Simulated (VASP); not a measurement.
Here is the system:

```xyz
2
Lattice="0.0000 3.2823 3.2823 3.2823 0.0000 3.2823 3.2823 3.2823 0.0000" Properties=species:S:1:pos:R:3 pbc="T T T"
Sn     0.0000     0.0000     0.0000
Sn     1.6412     1.6412     1.6412
```

Method: r2SCAN meta-GGA, VASP's PBE PAW potentials (set 64) (plane waves; VASP 6.6.1). Run with 480 eV cut-off, 10×10×10 Γ-centred mesh, first-order Methfessel-Paxton smearing of 0.10 eV, potentials Sn_d.

Each row applies one change to this cell, which was relaxed at other settings and keeps the small stress of the first row; at a fixed cut-off the stress holds a Pulay part, so it need not integrate to ΔE exactly. Stress is in GPa, positive when the cell is compressed.

```
change                                    ΔE (meV/atom)   σxx   σyy   σzz  largest shear component, with its sign (GPa)  largest force (eV/Å)
----------------------------------------  -------------  ----  ----  ----  --------------------------------------------  --------------------
none                                                0.0  0.01  0.01  0.01                                          0.00                 0.000
isotropic strain of +2.0 %                            …     …     …     …                                             …                     …
uniaxial strain of -2.0 % along x                     …     …     …     …                                             …                     …
uniaxial strain of -1.5 % along x                   1.9  1.03  0.51  0.51                                          0.00                 0.000
biaxial strain of -4.0 % in the yz plane           39.9  3.23  4.86  4.86                                          0.00                 0.000
isotropic strain of -0.5 %                          1.3  0.70  0.70  0.70                                          0.00                 0.000
atom 1 (Sn) moved by -0.025 Å along z               1.2  0.04  0.04  0.02                                         -0.46                 0.196
```

Problem. Fill in the missing entries.

Solution. 
- uniaxial strain of -2.0 % along x, ΔE (meV/atom): 3.3
- uniaxial strain of -2.0 % along x, σxx: 1.38
- uniaxial strain of -2.0 % along x, σyy: 0.69
- uniaxial strain of -2.0 % along x, σzz: 0.69
- uniaxial strain of -2.0 % along x, largest shear component, with its sign (GPa): 0.00
- uniaxial strain of -2.0 % along x, largest force (eV/Å): 0.000
- isotropic strain of +2.0 %, ΔE (meV/atom): 15.0
- isotropic strain of +2.0 %, σxx: -2.22
- isotropic strain of +2.0 %, σyy: -2.22
- isotropic strain of +2.0 %, σzz: -2.22
- isotropic strain of +2.0 %, largest shear component, with its sign (GPa): 0.00
- isotropic strain of +2.0 %, largest force (eV/Å): 0.000

Failed runs are left out, and for metals the shear rows, which the mesh's noise covers.

The compound is Sn in the diamond structure, grey tin, stable below 13 °C.
